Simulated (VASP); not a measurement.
Input:

```
ZrO2
1.0
    0.00000     2.53368     2.53368
    2.53368     0.00000     2.53368
    2.53368     2.53368     0.00000
Zr O
1 2
Direct
  0.00493   0.99507   0.99507
  0.25000   0.25000   0.25000
  0.75000   0.75000   0.75000
```

These are PBEsol GGA, VASP's PBE PAW potentials (set 64) (plane waves; VASP) values and carry that method's errors. Settings: 600 eV cut-off, 8×8×8 Γ-centred mesh, Gaussian smearing of 0.050 eV, potentials Zr_sv O.

**Question.** Which forces act on the atoms, in eV/Å?

**Answer.** 
```tsv
atom	Fx	Fy	Fz
Zr1	0.134	0.000	0.000
O2	-0.067	0.000	0.000
O3	-0.067	0.000	0.000
```

**Question.** Give the stress tensor in GPa (positive for a compressed cell).

**Answer.** 
```
-0.18   0.00   0.00
 0.00  -0.17   0.00
 0.00   0.00  -0.17
```
The pressure is its mean diagonal, -0.17 GPa.

The compound is ZrO2 in the fluorite structure, the high-temperature cubic form, which is unstable at 0 K; the monoclinic form is the stable one. This cell was strained or had an atom moved on purpose.
